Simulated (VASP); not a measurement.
OSZICAR of a VASP run on PbO (space group P4/nmm):

File OSZICAR:
```
       N       E                     dE             d eps       ncg     rms          rms(c)
DAV:   1     0.320665083669E+03    0.32067E+03   -0.13396E+04   576   0.105E+03
DAV:   2     0.272231252597E+01   -0.31794E+03   -0.31300E+03   680   0.363E+02
DAV:   3    -0.244666152820E+02   -0.27189E+02   -0.27124E+02   680   0.121E+02
DAV:   4    -0.252122305979E+02   -0.74562E+00   -0.74528E+00   760   0.222E+01
DAV:   5    -0.252254845444E+02   -0.13254E-01   -0.13253E-01   696   0.252E+00    0.930E+00
DAV:   6    -0.222989603211E+02    0.29265E+01   -0.16884E+01   904   0.255E+01    0.557E+00
DAV:   7    -0.221204873830E+02    0.17847E+00   -0.14418E+00   688   0.716E+00    0.322E+00
DAV:   8    -0.220474446716E+02    0.73043E-01   -0.59911E-01   624   0.509E+00    0.114E+00
DAV:   9    -0.220261796310E+02    0.21265E-01   -0.95320E-02   808   0.220E+00    0.209E-01
DAV:  10    -0.220285863042E+02   -0.24067E-02   -0.12304E-02   656   0.628E-01    0.677E-02
DAV:  11    -0.220287794524E+02   -0.19315E-03   -0.40243E-04   776   0.145E-01    0.617E-02
DAV:  12    -0.220287571121E+02    0.22340E-04   -0.50267E-04   808   0.200E-01    0.117E-02
DAV:  13    -0.220287565496E+02    0.56251E-06   -0.62015E-05   936   0.677E-02    0.336E-03
DAV:  14    -0.220287569691E+02   -0.41955E-06   -0.31306E-06   552   0.137E-02
   1 F= -.22028757E+02 E0= -.22028748E+02  d E =-.176183E-04
```

Problem. Which electronic solver shows in the log?

Solution. It is blocked Davidson (ALGO = Normal, or the opening steps of other solvers). The INCAR had ALGO = Normal.

Problem. Can the final energy be trusted as converged?

Solution. Only as far as the electronic loop goes, which met its threshold. The cutoff of 240 eV (400 eV in the base run) is too low for an oxide, so the energy is not converged with the basis. The run used EDIFF = 1E-6, NELM = 100 (PBE GGA, plane waves, VASP's PBE PAW potentials (set 64)).

The structure comes from a computed database's PbO entry; how it stands against other phases isn't given here. The cell was not relaxed: its lattice was stretched on purpose by a factor of 1.03 against the base run's, which makes the volume 9.3 % larger. The run is one of a series of settings (here both the cutoff and the volume differ from the base run), some of them coarse on purpose.
